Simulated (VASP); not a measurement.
VASP runs on AgI (space group F-43m) share one base input (PBE GGA, plane waves, VASP's PBE PAW potentials (set 64)) and change the settings named in each case.

### POSCAR
```
AgI
4.5626760
  0.0000000000   0.7071067505   0.7071067505
  0.7071067505   0.0000000000   0.7071067505
  0.7071067505   0.7071067505   0.0000000000
Ag I
1 1
direct
  0.0000000000   0.0000000000   0.0000000000
  0.7500000000   0.7500000000   0.7500000000
```

INCAR:
```
! general
SYSTEM   =  AgI
PREC     =  Accurate
ENCUT    =  300
LREAL    =  .FALSE.
LASPH    =  .TRUE.

! electronic loop
EDIFF    =  1E-6
NELM     =  100
ALGO     =  Normal
LMAXMIX  =  4

! smearing
ISMEAR   =  -1
SIGMA    =  0.01

! functional
GGA      =  PE

! ions
ISIF     =  2

! output
LWAVE    =  .FALSE.
LCHARG   =  .FALSE.
```

KPOINTS:
```
Regular mesh
0
gamma
9 9 9
```

POTCAR, in this order: Ag I (PBE.64 set). Program: vasp_std.

```csv
change,E (eV/atom),P (GPa),gap on the mesh (eV)
base run,-2.3785,2.46,1.33
GGA = PS,-2.7309,-0.15,1.19
"GGA_COMPAT = .FALSE., LNONCOLLINEAR = .TRUE., LSORBIT = .TRUE., MAGMOM = 0.0 0.0 0.0 0.0 0.0 0.0, program vasp_ncl",-2.4549,2.48,1.11
KPOINTS 4×4×4 Γ-centred mesh,-2.3683,2.60,1.33
```
 Energies of different potentials or functionals have different zeros.

The structure comes from a computed database's AgI entry; how it stands against other phases isn't given here. The cell was not relaxed at this level.
